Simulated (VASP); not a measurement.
MoTe2 (2H layered) is relaxed at rising pressure, each step from the one before. Symmetry mostly holds the structure type, and other phases were not tried. The mesh follows the cell and is made denser from 20 GPa, where the smearing changes too. Such changes can leave a small step in the series.

Given:

```cif
data_Mo2Te4
_chemical_formula_sum 'Te4 Mo2'
_space_group_name_H-M_alt 'P 1'
_space_group_IT_number 1
_cell_length_a 3.47538
_cell_length_b 3.47538
_cell_length_c 13.74351
_cell_angle_alpha 90.000
_cell_angle_beta 90.000
_cell_angle_gamma 120.000
loop_
_space_group_symop_operation_xyz
  'x, y, z'
loop_
_atom_site_label
_atom_site_type_symbol
_atom_site_fract_x
_atom_site_fract_y
_atom_site_fract_z
_atom_site_occupancy
Te1 Te 0.33333 0.66667 0.88087 1
Te2 Te 0.66667 0.33333 0.38087 1
Te3 Te 0.66667 0.33333 0.11913 1
Te4 Te 0.33333 0.66667 0.61913 1
Mo1 Mo 0.33333 0.66667 0.25000 1
Mo2 Mo 0.66667 0.33333 0.75000 1
```

Method: LDA (Ceperley-Alder, Perdew-Zunger), VASP's LDA PAW potentials (set 64) (plane waves; VASP). Numerical set-up: 500 eV cut-off, Γ-centred meshes as listed in the table, Gaussian smearing of 0.050 eV up to 10 GPa and first-order Methfessel–Paxton smearing of 0.1 eV from 20 GPa, potentials Te Mo_sv.

| P (GPa) | V (Å³/atom) | H − H(0) (eV/atom) | space group | k-mesh |
|---|---|---|---|---|
| 0 | 23.96 | 0.000 | P6_3/mmc | 7×7×2 |
| 5 | 22.08 | 0.716 | P6_3/mmc | 8×8×2 |
| 10 | 20.97 | 1.388 | P6_3/mmc | 8×8×2 |
| 20 | 19.39 | 2.641 | P6_3/mmc | 11×11×3 |
| 30 | 18.33 | 3.817 | P6_3/mmc | 11×11×3 |
| 45 | 17.20 | 5.478 | P6_3/mmc | 11×11×3 |

Pressures at which the relaxation failed are left out.
